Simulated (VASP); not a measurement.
# LuSb in VASP: notebook, part 2 of 2

VASP 6.6.1. Earlier steps stand in the parts before.

### 4 Single point, r2SCAN (uniaxial z strain -1.0%)

Input file POSCAR:

```
LuSb
1.0
    0.0000000000      3.4020389099      3.3680185208
    3.4020389099      0.0000000000      3.3680185208
    3.4020389099      3.4020389099      0.0000000000
Lu Sb
1 1
Direct
    0.0000000000      0.0000000000      0.0000000000
    0.2500000000      0.2500000000      0.2500000000
```

Input file INCAR.step1:

```
PREC = Accurate ; ENCUT = 520
ISMEAR = 0 ; SIGMA = 0.01
LREAL = F ; LASPH = T
NELM = 100 ; NBANDS = 22
GGA = PE ; ALGO = Normal
EDIFF = 1E-4 ; LWAVE = T
LCHARG = F
```

Input file INCAR.step2:

```
PREC = Accurate ; ENCUT = 520
EDIFF = 1E-7 ; ISMEAR = 0
SIGMA = 0.01 ; LREAL = F
LASPH = T ; NELM = 100
ALGO = Normal ; ISIF = 2
LWAVE = F ; LCHARG = T
METAGGA = R2SCAN ; LMIXTAU = T
LELF = T ; LVHAR = T
NBANDS = 22 ; ISTART = 1
```

Input file KPOINTS:

```
regular mesh
0
Gamma
  6 6 6
```

Potentials or basis: VASP PAW PBE potentials, release 64 (Lu, Sb).

Run with:

```sh
$ cat potpaw_PBE.64/Lu/POTCAR potpaw_PBE.64/Sb/POTCAR > POTCAR
$ cp INCAR.step1 INCAR
$ mpirun -np 1 vasp_std > vasp.out
$ cp INCAR.step2 INCAR
$ mpirun -np 1 vasp_std > vasp.out
```

OUTCAR:

```text
PREC = Accurate
   ENCUT = 520
   EDIFF = 1E-7
   ISMEAR = 0
   LREAL = F
   LASPH = T
   NELM = 100
   ISIF = 2
   METAGGA = R2SCAN
   ISTART = 1

 ion  position               nearest neighbor table
   1  0.000  0.000  0.000-   2 2.94   2 2.94   2 2.94   2 2.94
   2  0.250  0.250  0.250-   1 2.94   1 2.94   1 2.94   1 2.94

  LATTYP: Found a body centered tetragonal cell.
 ALAT       =     4.8112095661
 C/A-ratio  =     1.4000714267

  Lattice vectors:

 A1 = (   0.0000000000,  -3.4020389099,  -3.3680185208)
 A2 = (   0.0000000000,   3.4020389099,  -3.3680185208)
 A3 = (   3.4020389099,   0.0000000000,   3.3680185208)

Analysis of symmetry for initial positions (statically):
=====================================================================
 Subroutine PRICEL returns:
 Original cell was already a primitive cell.

 Routine SETGRP: Setting up the symmetry group for a
 body centered tetragonal supercell.

 Subroutine GETGRP returns: Found  8 space group operations
 (whereof  8 operations were pure point group operations)
 out of a pool of 16 trial point group operations.

[... 157 lines left out ...]
  ---------------------------------------------------
  free energy    TOTEN  =       -65.18284103 eV

  energy without entropy =      -65.18284103  energy(sigma->0) =      -65.18284103

 E-fermi :   1.4607     XC(G=0):  -9.0327

 val. band max:        1.2656945390   @ k =   0.5000   0.0000   0.5000
 cond. band min:       3.0608531498   @ k =   0.5000   0.0000   0.5000
 fundamental gap:      1.7951586108
 Fermi energy:         1.4607000229

 k-point     1 :       0.0000    0.0000    0.0000
  band No.  band energies     occupation
      1     -56.2189      2.00000
      2     -26.2129      2.00000
      3     -26.2075      2.00000
      4     -26.2074      2.00000
      5      -7.2195      2.00000
      6      -3.3576      2.00000
[... 589 lines left out ...]
     21       9.0910      0.00000
     22       9.7328      0.00000

 [... further k-points ...]

------------------------ aborting loop because EDIFF is reached ----------------------------------------

  FORCE on cell =-STRESS in cart. coord.  units (eV):
  Direction    XX          YY          ZZ          XY          YZ          ZX
  --------------------------------------------------------------------------------------
  -------------------------------------------------------------------------------------
  Total        0.3020115      0.3020115      0.3354742      0.0000000     -0.0000000      0.0000000
  in kB        6.2065602      6.2065602      6.8942444      0.0000000     -0.0000000      0.0000000
  external PRESSURE =       6.4357883 kB  Pullay stress =       0.0000000 kB

 VOLUME and BASIS-vectors are now :
 -----------------------------------------------------------------------------
  energy-cutoff  :      520.00
  volume of cell :       77.96
      direct lattice vectors                 reciprocal lattice vectors
     0.000000000  3.402038910  3.368018521    -0.146970688  0.146970688  0.148455241
     3.402038910  0.000000000  3.368018521     0.146970688 -0.146970688  0.148455241
     3.402038910  3.402038910  0.000000000     0.146970688  0.146970688 -0.148455241

 POSITION                                       TOTAL-FORCE (eV/Angst)
 -----------------------------------------------------------------------------------
      0.00000      0.00000      0.00000         0.000000      0.000000      0.000000
      1.70102      1.70102      1.68401        -0.000000     -0.000000     -0.000000
 -----------------------------------------------------------------------------------
    total drift:                               -0.000001     -0.000001      0.000000

  FREE ENERGIE OF THE ION-ELECTRON SYSTEM (eV)
  ---------------------------------------------------
  free  energy   TOTEN  =       -65.1828410277 eV

  energy  without entropy=      -65.1828410277  energy(sigma->0) =      -65.18284103
```

Wall time 7.2 min (1 thread of AMD EPYC 7R13, shared host); peak memory 0.23 GiB.

What came out:

- Free energy: -65.1828 eV
- Pressure: 0.6 GPa
- Band gap on the k mesh: 1.80 eV

Levels at points of the mesh, in eV from the valence-band top:
| k point | band 13 | band 14 | band 15 | band 16 | band 17 | band 18 |
| --- | --- | --- | --- | --- | --- | --- |
| (0.00, 0.00, 0.00) | -0.41 | -0.41 | -0.39 | 3.46 | 3.57 | 3.63 |
| (0.50, 0.00, 0.00) | -2.11 | -0.21 | -0.17 | 3.25 | 3.85 | 3.85 |
| (0.50, 0.50, 0.00) | -2.22 | -0.05 | -0.05 | 1.81 | 2.91 | 4.38 |
| (0.50, 0.00, 0.50) | -2.26 | -0.01 | 0.00 | 1.80 | 2.92 | 4.38 |

Caveat: the cell differs from its parent crystal (uniaxial z strain -1.0%); the structure was generated, so it needn't be the stable form of LuSb; the PAW data sets were made with another functional, which shifts forces and pressure a little; spin-orbit coupling is left out, which moves the levels of the heavy elements. A k mesh can miss the band edges.

### 5 Single point, r2SCAN (epitaxial xy strain -1.5%)

Input file POSCAR:

```
LuSb
1.0
    0.0000000000      3.3510083262      3.4829732586
    3.3510083262      0.0000000000      3.4829732586
    3.3510083262      3.3510083262      0.0000000000
Lu Sb
1 1
Direct
    0.0000000000      0.0000000000      0.0000000000
    0.2500000000      0.2500000000      0.2500000000
```

Input file INCAR.step1:

```
SYSTEM = LuSb
ALGO = Normal
EDIFF = 1E-4
ENCUT = 520
GGA = PE
ISMEAR = 0
LASPH = .TRUE.
LCHARG = .FALSE.
LREAL = .FALSE.
LWAVE = .TRUE.
NBANDS = 22
NELM = 80
PREC = Accurate
SIGMA = 0.01
```

Input file INCAR.step2:

```
SYSTEM = LuSb
ALGO = Normal
EDIFF = 1E-7
ENCUT = 520
ISIF = 2
ISMEAR = 0
ISTART = 1
LASPH = .TRUE.
LCHARG = .FALSE.
LMIXTAU = .TRUE.
LREAL = .FALSE.
LWAVE = .FALSE.
METAGGA = R2SCAN
NBANDS = 22
NELM = 80
PREC = Accurate
SIGMA = 0.01
```

Input file KPOINTS:

```
k-points
0
G
  6 6 6
  0 0 0
```

Potentials or basis: VASP PAW PBE potentials, release 64 (Lu, Sb).

Run with:

```sh
$ cat potpaw_PBE.64/Lu/POTCAR potpaw_PBE.64/Sb/POTCAR > POTCAR
$ cp INCAR.step1 INCAR
$ mpirun -np 1 vasp_std > vasp.out
$ cp INCAR.step2 INCAR
$ mpirun -np 1 vasp_std > vasp.out
```

OUTCAR:

```text
SYSTEM = LuSb
   EDIFF = 1E-7
   ENCUT = 520
   ISIF = 2
   ISMEAR = 0
   ISTART = 1
   LASPH = .TRUE.
   LREAL = .FALSE.
   METAGGA = R2SCAN
   NELM = 80
   PREC = Accurate

 ion  position               nearest neighbor table
   1  0.000  0.000  0.000-   2 2.94   2 2.94   2 2.94   2 2.94
   2  0.250  0.250  0.250-   1 2.94   1 2.94   1 2.94   1 2.94

  LATTYP: Found a body centered tetragonal cell.
 ALAT       =     4.7390414225
 C/A-ratio  =     1.4699062313

  Lattice vectors:

[... 786 lines left out ...]

------------------------ aborting loop because EDIFF is reached ----------------------------------------

  FORCE on cell =-STRESS in cart. coord.  units (eV):
  Direction    XX          YY          ZZ          XY          YZ          ZX
  --------------------------------------------------------------------------------------
  -------------------------------------------------------------------------------------
  Total        0.2768845      0.2768845      0.1238306      0.0000000      0.0000000     -0.0000000
  in kB        5.6712397      5.6712397      2.5363392      0.0000000      0.0000000     -0.0000000
  external PRESSURE =       4.6262729 kB  Pullay stress =       0.0000000 kB

 VOLUME and BASIS-vectors are now :
 -----------------------------------------------------------------------------
  energy-cutoff  :      520.00
  volume of cell :       78.22
      direct lattice vectors                 reciprocal lattice vectors
     0.000000000  3.351008326  3.482973259    -0.149208821  0.149208821  0.143555509
     3.351008326  0.000000000  3.482973259     0.149208821 -0.149208821  0.143555509
     3.351008326  3.351008326  0.000000000     0.149208821  0.149208821 -0.143555509

 POSITION                                       TOTAL-FORCE (eV/Angst)
 -----------------------------------------------------------------------------------
      0.00000      0.00000      0.00000        -0.000000     -0.000000      0.000000
      1.67550      1.67550      1.74149         0.000000      0.000000      0.000000
 -----------------------------------------------------------------------------------
    total drift:                                0.000000      0.000000     -0.000001

  FREE ENERGIE OF THE ION-ELECTRON SYSTEM (eV)
  ---------------------------------------------------
  free  energy   TOTEN  =       -65.1824566790 eV

  energy  without entropy=      -65.1824566790  energy(sigma->0) =      -65.18245668
```

It took 5.5 min on 1 thread of AMD EPYC 7R13, shared host; peak memory 0.22 GiB.

Results:

```yaml
Free_energy: -65.1825 eV
Pressure: 0.5 GPa
Band_gap_on_the_k_mesh: 1.68 eV
```

Caveat: the cell differs from its parent crystal (epitaxial xy strain -1.5%); the structure was generated, so it needn't be the stable form of LuSb; the PAW data sets were made with another functional, which shifts forces and pressure a little; spin-orbit coupling is left out, which moves the levels of the heavy elements.

### 6 Summary

```tsv
cell	gap on the mesh (eV)	pressure (GPa)
a = 4.811 Å, angles 60.0°, 2 atoms	1.83	0.2
a = 4.883 Å, angles 60.0°, 2 atoms	1.89	-1.6
a = 4.787, b = 4.787, c = 4.811 Å, angles 59.8, 59.8, 60.3°, 2 atoms	1.80	0.6
a = 4.833, b = 4.833, c = 4.739 Å, angles 60.6, 60.6, 58.7°, 2 atoms	1.68	0.5
```

Alike in all rows: task single point; level r2SCAN; potentials or basis VASP PAW PBE potentials, release 64 (Lu, Sb); no spin polarisation; k mesh 6 × 6 × 6; cutoff (eV) 520; smearing gaussian 0.01 eV.

Caveats: the structure was generated, so it needn't be the stable form of LuSb; the PAW data sets were made with another functional, which shifts forces and pressure a little; spin-orbit coupling is left out, which moves the levels of the heavy elements.

Total energies depend on the potentials used, so only differences within one code and one set of settings carry meaning.
